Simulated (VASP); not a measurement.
These are PBEsol GGA, VASP's PBE PAW potentials (set 64) (plane waves; VASP 6.6.1) values and carry that method's errors.

VASP input:

POSCAR:
```
BN bilayer
1.0
  2.5047426850   0.0000000000   0.0000000000
 -1.2523713425   2.1691711844   0.0000000000
  0.0000000000   0.0000000000  19.8033932920
B N
2 2
Cart
  1.2523725949   0.7230563384   8.1959115614
 -0.0000012524   1.4461148460  11.6074817306
 -0.0000012524   1.4461148460   8.1959115614
  1.2523725949   0.7230563384  11.6074817306
```

### INCAR
```
SYSTEM = BN bilayer
PREC = Normal
ENCUT = 500
EDIFF = 1E-5
NELM = 100
ALGO = Normal
LREAL = .FALSE.
LASPH = .TRUE.
ISMEAR = 0
SIGMA = 0.05
GGA = PS
LWAVE = .TRUE.
LCHARG = .FALSE.
NELMIN = 4
IBRION = 2
ISIF = 4
NSW = 50
EDIFFG = -0.03
```

### KPOINTS
```
Automatic
0
Gamma
12 12 1
```

POTCAR, in this order: B N (PBE.64 set). Program: vasp_std.

The resulting files:

**OUTCAR**
```
 ion  position               nearest neighbor table
   1  0.667  0.333  0.414-   3 1.45   3 1.45   3 1.45
   2  0.333  0.667  0.586-   4 1.45   4 1.45   4 1.45
   3  0.333  0.667  0.414-   1 1.45   1 1.45   1 1.45
   4  0.667  0.333  0.586-   2 1.45   2 1.45   2 1.45
  LATTYP: Found a hexagonal cell.
 ALAT       =     2.5047426850
 C/A-ratio  =     7.9063583699
 Subroutine PRICEL returns:
 Original cell was already a primitive cell.
 Subroutine GETGRP returns: Found 12 space group operations
The static configuration has the point symmetry D_3d.
The dynamic configuration has the point symmetry D_3d.
 Subroutine INISYM returns: Found 12 space group operations
 Subroutine IBZKPT returns following result:
 Found     19 irreducible k-points:

 Following reciprocal coordinates:
            Coordinates               Weight
  0.000000  0.000000  0.000000      1.000000
  0.083333  0.000000  0.000000      6.000000
  0.166667  0.000000  0.000000      6.000000
  0.250000 -0.000000  0.000000      6.000000
  0.333333  0.000000  0.000000      6.000000
  0.416667 -0.000000  0.000000      6.000000
  0.500000 -0.000000  0.000000      3.000000
  0.083333  0.083333  0.000000      6.000000
  0.166667  0.083333  0.000000     12.000000
  0.250000  0.083333  0.000000     12.000000
  0.333333  0.083333  0.000000     12.000000
  0.416667  0.083333  0.000000     12.000000
  0.166667  0.166667  0.000000      6.000000
  0.250000  0.166667  0.000000     12.000000
  0.333333  0.166667  0.000000     12.000000
  0.416667  0.166667  0.000000      6.000000
  0.250000  0.250000  0.000000      6.000000
  0.333333  0.250000  0.000000     12.000000
  0.333333  0.333333  0.000000      2.000000
   k-points           NKPTS =     19   k-points in BZ     NKDIM =     19   number of bands    NBANDS=     12
   number of dos      NEDOS =    301   number of ions     NIONS =      4
   total plane-waves  NPLWV =  21168
   dimension x,y,z NGX =    14 NGY =   14 NGZ =  108
   dimension x,y,z NGXF=    28 NGYF=   28 NGZF=  216
   ions per type =               2   2
   PREC   = normal    normal or accurate (medium, high low for compatibility)
   ISTART =      0    job   : 0-new  1-cont  2-samecut
   ICHARG =      2    charge: 1-file 2-atom 10-const
   ISPIN  =      1    spin polarized calculation?
   LNONCOLLINEAR =      F non collinear calculations
   LSORBIT =      F    spin-orbit coupling
   INIWAV =      1    electr: 0-lowe 1-rand  2-diag
   ENCUT  =  500.0 eV  36.75 Ry    6.06 a.u.   4.57  4.57 36.11*2*pi/ulx,y,z
   NELM   =    100;   NELMIN=  4; NELMDL= -5     # of ELM steps
   EDIFF  = 0.1E-04   stopping-criterion for ELM
   LREAL  =      F    real-space projection
   NLSPLINE    = F    spline interpolate recip. space projectors
   LMAXMIX     =    2 max onsite mixed and CHGCAR
   VOSKOWN=      0    Vosko Wilk Nusair interpolation
   EDIFFG = -.3E-01   stopping-criterion for IOM
   NSW    =     50    number of steps for IOM
   NBLOCK =      1;   KBLOCK =     50    inner block; outer block
   IBRION =      2    ionic relax: 0-MD 1-quasi-New 2-CG
   NFREE  =      1    steps in history (QN), initial steepest desc. (CG)
   ISIF   =      4    stress and relaxation
   ISYM   =      2    0-nonsym 1-usesym 2-fastsym
   TEIN   =    0.0    initial temperature
   TEBEG  =    0.0;   TEEND  =   0.0 temperature during run
   SMASS  =  -3.00    Nose mass-parameter (am)
   PSTRESS=    0.0 pullay stress
   NELECT =      16.0000    total number of electrons
   EFERMI =   0.00;   METHOD = LEGACY
   ISMEAR =     0;   SIGMA  =   0.05  broadening in eV -4-tet -1-fermi 0-gaus
   IALGO  =     38    algorithm
   LDIAG  =      T    sub-space diagonalisation (order eigenvalues)
   IMIX   =      4    mixing-type and parameters
...
```

### OSZICAR
```
       N       E                     dE             d eps       ncg     rms          rms(c)
DAV:   1     0.125653350725E+03    0.12565E+03   -0.65589E+03   456   0.102E+03
DAV:   2    -0.258271836566E+02   -0.15148E+03   -0.13849E+03   764   0.236E+02
DAV:   3    -0.398299034138E+02   -0.14003E+02   -0.13894E+02   572   0.896E+01
DAV:   4    -0.401552946919E+02   -0.32539E+00   -0.32498E+00   588   0.162E+01
DAV:   5    -0.401629351536E+02   -0.76405E-02   -0.76390E-02   600   0.224E+00    0.111E+01
DAV:   6    -0.370301402932E+02    0.31328E+01   -0.76653E+00   564   0.221E+01    0.507E+00
DAV:   7    -0.367023781303E+02    0.32776E+00   -0.61583E-01   584   0.605E+00    0.310E+00
DAV:   8    -0.365688068012E+02    0.13357E+00   -0.35380E-01   568   0.442E+00    0.542E-01
DAV:   9    -0.365630099671E+02    0.57968E-02   -0.21932E-02   556   0.124E+00    0.195E-01
DAV:  10    -0.365598047002E+02    0.32053E-02   -0.31754E-03   588   0.419E-01    0.765E-02
DAV:  11    -0.365583495378E+02    0.14552E-02   -0.20913E-03   572   0.336E-01    0.687E-02
DAV:  12    -0.365589398124E+02   -0.59027E-03   -0.88876E-04   524   0.191E-01    0.219E-02
DAV:  13    -0.365594789517E+02   -0.53914E-03   -0.17195E-04   504   0.909E-02    0.193E-02
DAV:  14    -0.365597381020E+02   -0.25915E-03   -0.34582E-05   548   0.445E-02    0.547E-03
DAV:  15    -0.365599067427E+02   -0.16864E-03   -0.11759E-05   468   0.208E-02    0.314E-03
DAV:  16    -0.365600157901E+02   -0.10905E-03   -0.11803E-05   452   0.181E-02    0.304E-03
DAV:  17    -0.365600725321E+02   -0.56742E-04   -0.29859E-06   376   0.968E-03    0.129E-03
DAV:  18    -0.365600983217E+02   -0.25790E-04   -0.10211E-06   388   0.697E-03    0.104E-03
DAV:  19    -0.365601030573E+02   -0.47356E-05   -0.14614E-07   388   0.322E-03
   1 F= -.36560103E+02 E0= -.36560103E+02  d E =-.365601E+02
       N       E                     dE             d eps       ncg     rms          rms(c)
DAV:   1    -0.365602295789E+02   -0.13126E-03   -0.28309E-02   480   0.157E+00    0.326E-02
DAV:   2    -0.365602028969E+02    0.26682E-04   -0.26655E-04   512   0.149E-01    0.225E-02
DAV:   3    -0.365601808213E+02    0.22076E-04   -0.23415E-05   512   0.461E-02    0.100E-02
DAV:   4    -0.365601755643E+02    0.52570E-05   -0.91801E-06   412   0.257E-02
   2 F= -.36560176E+02 E0= -.36560176E+02  d E =-.725070E-04
```

File OUTCAR:
```
------------------------ aborting loop because EDIFF is reached ----------------------------------------
  FORCE on cell =-STRESS in cart. coord.  units (eV):
  Direction    XX          YY          ZZ          XY          YZ          ZX
  --------------------------------------------------------------------------------------
  Total       -0.0033170     -0.0033170     -0.0164445      0.0000000      0.0000000      0.0000000
  in kB       -0.0493916     -0.0493916     -0.2448688      0.0000000      0.0000000      0.0000000
  external PRESSURE =      -0.1145507 kB  Pullay stress =       0.0000000 kB
  volume of cell :      107.60
      direct lattice vectors                 reciprocal lattice vectors
     2.505303559  0.000000000  0.000000000     0.399153227  0.230451182  0.000000000
    -1.252651779  2.169656916  0.000000000     0.000000000  0.460902363  0.000000000
    -0.000000000  0.000000000 19.794527325     0.000000000  0.000000000  0.050519014
  FREE ENERGIE OF THE ION-ELECTRON SYSTEM (eV)
  ---------------------------------------------------
  free  energy   TOTEN  =       -36.5601755643 eV

  energy  without entropy=      -36.5601755643  energy(sigma->0) =      -36.56017556

 reached required accuracy - stopping structural energy minimisation
```
(Selected blocks of OUTCAR.)

File CONTCAR:
```
BN bilayer
   1.00000000000000
     2.5053035589385426    0.0000000000000000    0.0000000000000000
    -1.2526517794692713    2.1696569160198802    0.0000000000000000
    -0.0000000000000000    0.0000000000000000   19.7945273252187022
  B               N
     2     2
Direct
     0.6666669999999968    0.3333330000000032    0.4139229064307622
     0.3333330000000032    0.6666669999999968    0.5860770935692378
     0.3333330000000032    0.6666669999999968    0.4137714573047194
     0.6666669999999968    0.3333330000000032    0.5862285426952806
```

The cell is a sheet with vacuum, built from BN (hex).
